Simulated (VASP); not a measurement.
A 63-atom supercell of SiC (zinc blende) holds C vacancy in charge state +2. It is relaxed twice, with the total moment held at 0 and at 2 μB. Computed with PBE GGA, VASP's PBE PAW potentials (set 64) (plane waves; VASP). Settings: PREC = Normal, LREAL = Auto, ISYM = 0, NELECT = 250.0, EDIFF = 1E-5, 400 eV cut-off, 1×1×1 Γ-centred mesh, Gaussian smearing of 0.050 eV, potentials Si C.

The cell is charged, with a uniform compensating background. The supercell is sampled at Γ alone, which is coarse: total energies, pressure and levels can be off, energies of defects by several tenths of an eV.

Problem. Which spin state lies lower, and by how much?

Solution. The state with 0 μB (run without spin polarization) lies lower, by 1.54 eV. The 2 μB state is not a triplet localized on the vacancy: the silicon atoms next to it carry hardly any moment. The difference is thus mostly the cost of exciting an electron across the gap, which PBE underestimates.

The cell is a supercell with a defect, built from SiC (zinc blende).
